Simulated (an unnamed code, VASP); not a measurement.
# One calculation of SiNiO, two programs

Contents of POSCAR:

```
SiNiO
1.0
    3.3165418800      0.0000000000      0.0000000000
    0.0000000000      3.3165418800      0.0000000000
    0.0000000000      0.0000000000      7.4716415500
Ni O Si
2 2 2
Direct
    0.0000000000      0.5000000000      0.2700000000
    0.5000000000      0.0000000000      0.7300000000
    0.0000000000      0.5000000000      0.6250000000
    0.5000000000      0.0000000000      0.3750000000
    0.0000000000      0.0000000000      0.0000000000
    0.5000000000      0.5000000000      0.0000000000
```

Contents of INCAR.step1:

```
PREC = Accurate
ENCUT = 520
ISMEAR = -1
SIGMA = 0.1
LREAL = False
LASPH = True
NELM = 100
NBANDS = 29
GGA = PE
ALGO = Normal
EDIFF = 1E-4
LWAVE = True
LCHARG = False
```

INCAR.step2

```
PREC = Accurate
ENCUT = 520
EDIFF = 1E-6
ISMEAR = -1
SIGMA = 0.1
LREAL = False
LASPH = True
NELM = 100
ALGO = Normal
ISIF = 2
LWAVE = False
LCHARG = False
METAGGA = R2SCAN
LMIXTAU = True
NBANDS = 29
ISTART = 1
```

Contents of KPOINTS:

```
regular mesh
0
Gamma
  10 10 5
```

Input for the unnamed code:

```yaml
crystal:
  lattice:
    - [3.31654188, 0.0, 0.0]
    - [0.0, 3.31654188, 0.0]
    - [0.0, 0.0, 7.47164155]
  atoms:
    - { symbol: Ni, position: [0.0, 0.5, 0.27] }
    - { symbol: Ni, position: [0.5, 0.0, 0.73] }
    - { symbol: O, position: [0.0, 0.5, 0.625] }
    - { symbol: O, position: [0.5, 0.0, 0.375] }
    - { symbol: Si, position: [0.0, 0.0, 0.0] }
    - { symbol: Si, position: [0.5, 0.5, 0.0] }
  symmetry: { tolerance: 0.0003 }
kpoints:
  mp_grid: { grid: [10, 10, 5], shift: [0, 0, 0] }
  band_path:
    path:
      - [0.0, 0.0, 0.0]
      - [0.0, 0.5, 0.0]
      - [0.5, 0.5, 0.0]
      - [0.0, 0.0, 0.0]
      - [0.0, 0.0, 0.5]
      - [0.0, 0.5, 0.5]
      - [0.5, 0.5, 0.5]
      - [0.0, 0.0, 0.5]
      - [0.0, 0.5, 0.0]
      - [0.0, 0.5, 0.5]
      - [0.5, 0.5, 0.0]
    npoints: 6
magnetization:
  spin_polarized: false
scf:
  occupations: { method: fermi_dirac }
  lower_state_search: "off"
  max_iter: 200
hamiltonian:
  pseudopotentials: { kind: paw }
  xc: r2scan
basis:
  ecutwfc: 500
  fft_grid_basis: typed
output:
  forces: true
  stress: true
  eigenvalues: true
  bader: true
  populations: true
  elf: true
  write_potential: true
  volumetric_format: npy
  dos:
    e_range: [-12, 8]
    de: 0.05
    projected: { site_lists: { Ni: [Ni], O: [O], Si: [Si] } }
checkpoint:
  read: saved_state
```

The cell was built by a generator and needn't be a form met in nature.

Alike in both runs: task single point; functional r2SCAN; k mesh 10 × 10 × 5; no spin polarisation.

|  | VASP | unnamed code |
| --- | --- | --- |
| version | VASP 6.6.1 | unnamed code |
| potentials or method | VASP PAW PBE potentials, release 64 (Ni, O, Si) | PAW plane waves |
| plane-wave cutoff (eV) | 520 | 500 |
| occupations | fermi-dirac, width 0.1 eV | fermi-dirac |
| valence electrons in the cell | 40 | 56 |

VASP gave:

- pressure (GPa): -18.5
- largest component of the traceless stress (GPa): 9.75
- rms of the force components (eV/Å): 0.562

Q: Estimate the unnamed code's values.

A: Pressure (GPa): -18.6; largest component of the traceless stress (GPa): 9.83; rms of the force components (eV/Å): 0.553.

Atom by atom the forces differ by 0.012 eV/Å (rms over components). The two sets of potentials don't hold the same shells in valence.

Caveats: so large a pressure means that the cell lies far from this level's equilibrium, or that cutoff or potentials fall short (VASP); the potentials were made for another functional, which shifts forces and pressure (VASP); the run has no spin polarisation; semilocal functionals often make such compounds metallic where correlation or magnetic order opens a gap, which also shifts bond lengths. Spin polarisation is off, so any magnetic state and its effect on volume and gap are missing. With open d or f shells a metallic result of r2SCAN can be an artefact of self-interaction; +U or a hybrid may open a gap.
